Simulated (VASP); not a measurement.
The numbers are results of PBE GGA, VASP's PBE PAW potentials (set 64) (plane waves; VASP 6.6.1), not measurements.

A VASP calculation is set up with these files.

File KPOINTS:
```
Automatic mesh
0
Gamma
6 6 4
0 0 0
```

INCAR:
```
ALGO = Normal
EDIFF = 1E-7
EDIFFG = -0.01
ENCUT = 480
GGA = PE
IBRION = 2
ISIF = 2
ISMEAR = 0
LASPH = T
LCHARG = F
LMAXMIX = 4
LREAL = F
LWAVE = F
NELM = 100
NSW = 30
PREC = Accurate
SIGMA = 0.05
SYSTEM = SnSe2
```

POSCAR:
```
SnSe2
1.0
  1.9363174546  -3.3370314307   0.0000000000
  1.9363174546   3.3370314307   0.0000000000
  0.0000000000   0.0000000000   6.8610431668
Sn Se
1 2
Cartesian
  0.0000000000   0.0000000000   6.8610431668
  1.9363174546   1.1123460349   1.5870923716
  1.9363174546  -1.1123460349   5.2739507952
```

POTCAR, in this order: Sn_d Se (PBE.64 set). Program: vasp_std.

The resulting files:

### OUTCAR
```
 ion  position               nearest neighbor table
   1  0.000  0.000  0.000-   2 2.73   3 2.73   3 2.74   2 2.74   3 2.74   2 2.74
   2  0.333  0.667  0.231-   1 2.73   1 2.74   1 2.74
   3  0.667  0.333  0.769-   1 2.73   1 2.74   1 2.74
  LATTYP: Found a base centered orthorhombic cell.
 ALAT       =     3.8726349092
 B/A-ratio  =     1.7233906676
 C/A-ratio  =     1.7716731186
 Subroutine PRICEL returns:
 Original cell was already a primitive cell.
 Subroutine GETGRP returns: Found  4 space group operations
The static configuration has the point symmetry C_2h.
The dynamic configuration has the point symmetry C_2h.
 Subroutine INISYM returns: Found  4 space group operations
 Subroutine IBZKPT returns following result:
 Found     47 irreducible k-points:

 Following reciprocal coordinates:
            Coordinates               Weight
  0.000000  0.000000  0.000000      1.000000
  0.166667  0.000000  0.000000      4.000000
  0.333333  0.000000  0.000000      4.000000
  0.500000  0.000000  0.000000      2.000000
  0.166667  0.166667  0.000000      2.000000
  0.333333  0.166667  0.000000      4.000000
  0.500000  0.166667  0.000000      4.000000
 -0.333333  0.166667  0.000000      4.000000
 -0.166667  0.166667  0.000000      2.000000
  0.333333  0.333333  0.000000      2.000000
  0.500000  0.333333  0.000000      4.000000
 -0.333333  0.333333  0.000000      2.000000
  0.500000  0.500000  0.000000      1.000000
  0.000000  0.000000  0.250000      2.000000
  0.166667  0.000000  0.250000      4.000000
 -0.166667  0.000000  0.250000      4.000000
  0.333333  0.000000  0.250000      4.000000
 -0.333333  0.000000  0.250000      4.000000
  0.500000  0.000000  0.250000      4.000000
  0.166667  0.166667  0.250000      4.000000
  0.333333  0.166667  0.250000      4.000000
 -0.333333 -0.166667  0.250000      4.000000
  0.500000  0.166667  0.250000      4.000000
  0.500000 -0.166667  0.250000      4.000000
 -0.333333  0.166667  0.250000      4.000000
  0.333333 -0.166667  0.250000      4.000000
 -0.166667  0.166667  0.250000      2.000000
  0.166667 -0.166667  0.250000      2.000000
  0.333333  0.333333  0.250000      4.000000
  0.500000  0.333333  0.250000      4.000000
  0.500000 -0.333333  0.250000      4.000000
 -0.333333  0.333333  0.250000      2.000000
  0.333333 -0.333333  0.250000      2.000000
  0.500000  0.500000  0.250000      2.000000
  0.000000  0.000000  0.500000      1.000000
  0.166667  0.000000  0.500000      4.000000
  0.333333  0.000000  0.500000      4.000000
  0.500000  0.000000  0.500000      2.000000
  0.166667  0.166667  0.500000      2.000000
  0.333333  0.166667  0.500000      4.000000
   k-points           NKPTS =     47   k-points in BZ     NKDIM =     47   number of bands    NBANDS=     17
   number of dos      NEDOS =    301   number of ions     NIONS =      3
   total plane-waves  NPLWV =  39200
   dimension x,y,z NGX =    28 NGY =   28 NGZ =   50
   dimension x,y,z NGXF=    56 NGYF=   56 NGZF=  100
   ions per type =               1   2
   PREC   = accura    normal or accurate (medium, high low for compatibility)
   ISTART =      0    job   : 0-new  1-cont  2-samecut
   ICHARG =      2    charge: 1-file 2-atom 10-const
   ISPIN  =      1    spin polarized calculation?
   LNONCOLLINEAR =      F non collinear calculations
   LSORBIT =      F    spin-orbit coupling
   INIWAV =      1    electr: 0-lowe 1-rand  2-diag
   ENCUT  =  480.0 eV  35.28 Ry    5.94 a.u.   6.89  6.89 12.26*2*pi/ulx,y,z
   NELM   =    100;   NELMIN=  2; NELMDL= -5     # of ELM steps
   EDIFF  = 0.1E-06   stopping-criterion for ELM
...
```

**OSZICAR**
```
       N       E                     dE             d eps       ncg     rms          rms(c)
DAV:   1     0.188653687101E+03    0.18865E+03   -0.11952E+04  1622   0.157E+03
DAV:   2     0.776593224221E+01   -0.18089E+03   -0.17755E+03  1799   0.364E+02
DAV:   3    -0.115133528082E+02   -0.19279E+02   -0.18694E+02  2004   0.116E+02
DAV:   4    -0.121213426122E+02   -0.60799E+00   -0.60734E+00  2009   0.218E+01
DAV:   5    -0.121358145669E+02   -0.14472E-01   -0.14471E-01  2452   0.337E+00    0.473E+00
DAV:   6    -0.118771224737E+02    0.25869E+00   -0.64872E-01  2390   0.871E+00    0.307E+00
DAV:   7    -0.118608747108E+02    0.16248E-01   -0.15714E-01  2057   0.277E+00    0.970E-01
DAV:   8    -0.118607884600E+02    0.86251E-04   -0.13093E-02  1991   0.115E+00    0.264E-01
DAV:   9    -0.118613506502E+02   -0.56219E-03   -0.14529E-03  1847   0.328E-01    0.813E-02
DAV:  10    -0.118613679412E+02   -0.17291E-04   -0.12600E-04  2287   0.891E-02    0.322E-02
DAV:  11    -0.118614050379E+02   -0.37097E-04   -0.59608E-05  1757   0.481E-02    0.988E-03
DAV:  12    -0.118614051637E+02   -0.12583E-06   -0.26958E-06  2223   0.136E-02    0.696E-03
DAV:  13    -0.118614062640E+02   -0.11003E-05   -0.27973E-06  1716   0.960E-03    0.154E-03
DAV:  14    -0.118614063711E+02   -0.10704E-06   -0.14005E-07  1800   0.252E-03    0.480E-04
DAV:  15    -0.118614063793E+02   -0.82223E-08   -0.46490E-08  1304   0.158E-03
   1 F= -.11861406E+02 E0= -.11861406E+02  d E =-.118614E+02
       N       E                     dE             d eps       ncg     rms          rms(c)
DAV:   1    -0.118619409872E+02   -0.53462E-03   -0.37577E-02  1609   0.874E-01    0.550E-02
DAV:   2    -0.118620908156E+02   -0.14983E-03   -0.17945E-03  2132   0.208E-01    0.185E-02
DAV:   3    -0.118620856865E+02    0.51291E-05   -0.20215E-05  1820   0.310E-02    0.135E-02
DAV:   4    -0.118620835389E+02    0.21477E-05   -0.48218E-06  2065   0.129E-02    0.591E-03
DAV:   5    -0.118620824915E+02    0.10474E-05   -0.86311E-07  1947   0.597E-03    0.170E-03
DAV:   6    -0.118620823878E+02    0.10362E-06   -0.49164E-08   917   0.216E-03    0.731E-04
DAV:   7    -0.118620824388E+02   -0.50960E-07   -0.27604E-08   877   0.140E-03
   2 F= -.11862082E+02 E0= -.11862082E+02  d E =-.676059E-03
       N       E                     dE             d eps       ncg     rms          rms(c)
DAV:   1    -0.118619463126E+02    0.13608E-03   -0.10453E-01  1598   0.146E+00    0.911E-02
DAV:   2    -0.118623653745E+02   -0.41906E-03   -0.49960E-03  2118   0.347E-01    0.312E-02
DAV:   3    -0.118623525848E+02    0.12790E-04   -0.56283E-05  1816   0.516E-02    0.226E-02
DAV:   4    -0.118623480832E+02    0.45017E-05   -0.13377E-05  2051   0.213E-02    0.996E-03
DAV:   5    -0.118623463174E+02    0.17658E-05   -0.24195E-06  1940   0.992E-03    0.283E-03
DAV:   6    -0.118623461552E+02    0.16217E-06   -0.14733E-07  1206   0.361E-03    0.124E-03
DAV:   7    -0.118623462393E+02   -0.84116E-07   -0.61460E-08   894   0.202E-03
   3 F= -.11862346E+02 E0= -.11862346E+02  d E =-.939860E-03
       N       E                     dE             d eps       ncg     rms          rms(c)
DAV:   1    -0.118623546322E+02   -0.84771E-05   -0.63207E-03  1598   0.358E-01    0.230E-02
DAV:   2    -0.118623803369E+02   -0.25705E-04   -0.29750E-04  2116   0.848E-02    0.725E-03
DAV:   3    -0.118623802668E+02    0.70092E-07   -0.33715E-06  1817   0.127E-02    0.523E-03
DAV:   4    -0.118623806644E+02   -0.39761E-06   -0.77575E-07  2036   0.515E-03    0.230E-03
DAV:   5    -0.118623810799E+02   -0.41546E-06   -0.12364E-07  1047   0.236E-03    0.600E-04
DAV:   6    -0.118623811274E+02   -0.47529E-07   -0.15904E-08   852   0.142E-03
   4 F= -.11862381E+02 E0= -.11862381E+02  d E =-.974748E-03
```

**OUTCAR**
```
------------------------ aborting loop because EDIFF is reached ----------------------------------------
  FORCE on cell =-STRESS in cart. coord.  units (eV):
  Direction    XX          YY          ZZ          XY          YZ          ZX
  --------------------------------------------------------------------------------------
  Total        0.1413248      0.3228740      0.0371103      0.0000000     -0.0045882      0.0000000
  in kB        2.5537122      5.8342713      0.6705765      0.0000000     -0.0829083      0.0000000
  external PRESSURE =       3.0195200 kB  Pullay stress =       0.0000000 kB
  volume of cell :       88.67
      direct lattice vectors                 reciprocal lattice vectors
     1.936317455 -3.337031431  0.000000000     0.258222121 -0.149833770  0.000000000
     1.936317455  3.337031431  0.000000000     0.258222121  0.149833770  0.000000000
     0.000000000  0.000000000  6.861043167     0.000000000  0.000000000  0.145750431
 POSITION                                       TOTAL-FORCE (eV/Angst)
 -----------------------------------------------------------------------------------
      0.00000     -0.00000      0.00000        -0.000000     -0.000000      0.000000
      1.93632      1.11203      1.59748         0.000000     -0.001587      0.000090
      1.93632     -1.11203      5.26356         0.000000      0.001587     -0.000090
 -----------------------------------------------------------------------------------
    total drift:                                0.000000      0.000000      0.000000
  FREE ENERGIE OF THE ION-ELECTRON SYSTEM (eV)
  ---------------------------------------------------
  free  energy   TOTEN  =       -11.8623811274 eV

  energy  without entropy=      -11.8623811274  energy(sigma->0) =      -11.86238113

 reached required accuracy - stopping structural energy minimisation
```
(Selected blocks of OUTCAR.)

CONTCAR:
```
SnSe2
   1.00000000000000
     1.9363174545999999   -3.3370314307000002    0.0000000000000000
     1.9363174545999999    3.3370314307000002    0.0000000000000000
     0.0000000000000000    0.0000000000000000    6.8610431668000000
  Sn              Se
     1     2
Direct
     0.0000000000000000    0.0000000000000000    0.0000000000000000
     0.3333806169868809    0.6666193830131192    0.2328334603360596
     0.6666193830131192    0.3333806169868809    0.7671665396639404
```

Without a dispersion term in the relaxation, distances and binding between the weakly bound layers, chains or molecules are unreliable, and so is what depends on them.

The compound is SnSe2 in the 1T layered structure. This cell was strained or had an atom moved on purpose. Symmetry was kept, so distortions that lower it aren't found.
